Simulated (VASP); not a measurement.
Level of theory: PBE GGA with D3 dispersion (Becke-Johnson damping), VASP's PBE PAW potentials (set 64) (plane waves; VASP).

VASP ran on this input.

**POSCAR**
```
ZrSe2 monolayer
1.0
  3.7623577939   0.0000000000   0.0000000000
 -1.8811788970   3.2582976592   0.0000000000
  0.0000000000   0.0000000000  19.2091993748
Se Zr
2 1
Direct
  0.6666670000   0.3333330000   0.4172776953
  0.3333330000   0.6666670000   0.5827223047
  0.0000000000   0.0000000000   0.5000000000
```

**KPOINTS**
```
Automatic mesh
0
Gamma
12 12 1
0 0 0
```

**INCAR**
```
SYSTEM = ZrSe2 monolayer
PREC = Accurate
ENCUT = 400
EDIFF = 1E-6
NELM = 100
ALGO = Normal
LREAL = .FALSE.
LASPH = .TRUE.
ISMEAR = 0
SIGMA = 0.05
GGA = PE
IVDW = 12
LMAXMIX = 4
LWAVE = .FALSE.
LCHARG = .FALSE.
LDIPOL = .TRUE.
IDIPOL = 3
DIPOL = 0.5 0.5 0.5
LVHAR = .TRUE.
LORBIT = 11
ISIF = 2
ISYM = 0
```

KPOINTS_OPT:
```
k-points along high-symmetry lines
15
Line-mode
Reciprocal
  0.000000   0.000000   0.000000 ! GAMMA
  0.500000   0.000000   0.000000 ! M

  0.500000   0.000000   0.000000 ! M
  0.333333   0.333333   0.000000 ! K

  0.333333   0.333333   0.000000 ! K
  0.000000   0.000000   0.000000 ! GAMMA
```

POTCAR, in this order: Se Zr_sv (PBE.64 set). Program: vasp_std.

What VASP printed:

**OSZICAR**
```
       N       E                     dE             d eps       ncg     rms          rms(c)
DAV:   1     0.149111573261E+03    0.14911E+03   -0.96434E+03  3072   0.947E+02
DAV:   2    -0.540053698078E+01   -0.15451E+03   -0.15248E+03  3168   0.233E+02
DAV:   3    -0.208101021214E+02   -0.15410E+02   -0.15243E+02  4560   0.658E+01
DAV:   4    -0.212006518518E+02   -0.39055E+00   -0.39032E+00  3360   0.981E+00
DAV:   5    -0.212181036422E+02   -0.17452E-01   -0.17451E-01  4112   0.149E+00    0.137E+01
DAV:   6    -0.196586775933E+02    0.15594E+01   -0.75221E+00  2896   0.144E+01    0.560E+00
DAV:   7    -0.195891301465E+02    0.69547E-01   -0.56413E-01  3056   0.443E+00    0.211E+00
DAV:   8    -0.195882588328E+02    0.87131E-03   -0.86508E-02  3360   0.177E+00    0.512E-01
DAV:   9    -0.195870109888E+02    0.12478E-02   -0.83529E-03  3608   0.732E-01    0.197E-01
DAV:  10    -0.195860956208E+02    0.91537E-03   -0.16807E-03  3520   0.281E-01    0.854E-02
DAV:  11    -0.195860217065E+02    0.73914E-04   -0.84679E-05  3024   0.615E-02    0.298E-02
DAV:  12    -0.195858536897E+02    0.16802E-03   -0.56672E-04  3264   0.962E-02    0.241E-02
DAV:  13    -0.195860536699E+02   -0.19998E-03   -0.26719E-05  2664   0.318E-02    0.966E-03
DAV:  14    -0.195862098348E+02   -0.15616E-03   -0.49364E-05  3024   0.286E-02    0.996E-03
DAV:  15    -0.195862794738E+02   -0.69639E-04   -0.84930E-06  3136   0.141E-02    0.371E-03
DAV:  16    -0.195862921887E+02   -0.12715E-04   -0.72088E-06  2712   0.917E-03    0.328E-03
DAV:  17    -0.195863138705E+02   -0.21682E-04   -0.86405E-07  2248   0.337E-03    0.150E-03
DAV:  18    -0.195863397915E+02   -0.25921E-04   -0.19170E-06  2384   0.414E-03    0.856E-04
DAV:  19    -0.195863545364E+02   -0.14745E-04   -0.97840E-07  2376   0.274E-03    0.566E-04
DAV:  20    -0.195863575831E+02   -0.30468E-05   -0.12578E-07  2312   0.112E-03    0.166E-04
DAV:  21    -0.195863590040E+02   -0.14208E-05   -0.79962E-08  2248   0.771E-04    0.935E-05
DAV:  22    -0.195863591325E+02   -0.12853E-06   -0.62273E-09  1648   0.268E-04
   1 F= -.20403728E+02 E0= -.20403728E+02  d E =-.559989E-10
       N       E                     dE             ncg
```

**OUTCAR**
```
------------------------ aborting loop because EDIFF is reached ----------------------------------------
 Edisp (eV)   -0.81737
  FORCE on cell =-STRESS in cart. coord.  units (eV):
  Direction    XX          YY          ZZ          XY          YZ          ZX
  --------------------------------------------------------------------------------------
  Total      -0.09338    -0.09340     0.05276    -0.00001    -0.00002     0.00004
  in kB      -0.63534    -0.63546     0.35895    -0.00008    -0.00014     0.00024
  external pressure =       -0.30 kB  Pullay stress =        0.00 kB
  volume of cell :      235.48
      direct lattice vectors                 reciprocal lattice vectors
     3.762357794  0.000000000  0.000000000     0.265790777  0.153454366  0.000000000
    -1.881178897  3.258297659  0.000000000     0.000000000  0.306908731  0.000000000
     0.000000000  0.000000000 19.209199375     0.000000000  0.000000000  0.052058390
  FREE ENERGIE OF THE ION-ELECTRON SYSTEM (eV)
  ---------------------------------------------------
  free  energy   TOTEN  =       -20.4037280766 eV

  energy  without entropy=      -20.4037280765  energy(sigma->0) =      -20.40372808

 total charge

# of ion       s       p       d       tot
------------------------------------------
    1        1.462   2.403   0.027   3.892
    2        1.462   2.403   0.027   3.892
    3        2.169   6.010   1.458   9.637
--------------------------------------------------
tot          5.094  10.816   1.512  17.422
```
(Selected blocks of OUTCAR.)

The cell holds a wide vacuum, so values per volume refer to the whole cell.

The cell is a sheet with vacuum, built from a generated structure.
